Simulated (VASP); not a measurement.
All values below come from RPBE GGA, VASP's PBE PAW potentials (set 64) (plane waves; VASP 6.6.1).

A VASP calculation is set up with these files.

### KPOINTS
```
Automatic mesh
0
Gamma
11 11 11
0 0 0
```

INCAR:
```
# general
SYSTEM = MgO
PREC   = Accurate
ENCUT  = 520
LREAL  = .False.
LASPH  = .True.

# electronic loop
EDIFF  = 1E-7
NELM   = 100
ALGO   = Normal

# smearing
ISMEAR = 0
SIGMA  = 0.05

# functional
GGA    = RP

# ions
ISIF   = 2

# output
LWAVE  = .False.
LCHARG = .False.
```

**POSCAR**
```
MgO
1
    0.0000000000     2.1658789586     2.1658789586
    2.1658789586     0.0000000000     2.1658789586
    2.1658789586     2.1658789586     0.0000000000
Mg O
1 1
Direct
  0.0000000000   0.0000000000   0.0000000000
  0.5000000000   0.5000000000   0.5000000000
```

POTCAR, in this order: Mg O (PBE.64 set). Program: vasp_std.

Question: What will the output report for the number of irreducible k-points (NKPTS), largest plane-wave count, number of space-group operations, FFT grid (NGX, NGY, NGZ)?

Answer: 
| Quantity | Value |
|---|---|
| number of irreducible k-points (NKPTS) | 56 |
| largest plane-wave count | 560 |
| number of space-group operations | 48 |
| FFT grid (NGX, NGY, NGZ) | 24 × 24 × 24 |

The compound is MgO in the rock salt structure. This cell is one point of a volume scan, at 1.03 of the reference volume.
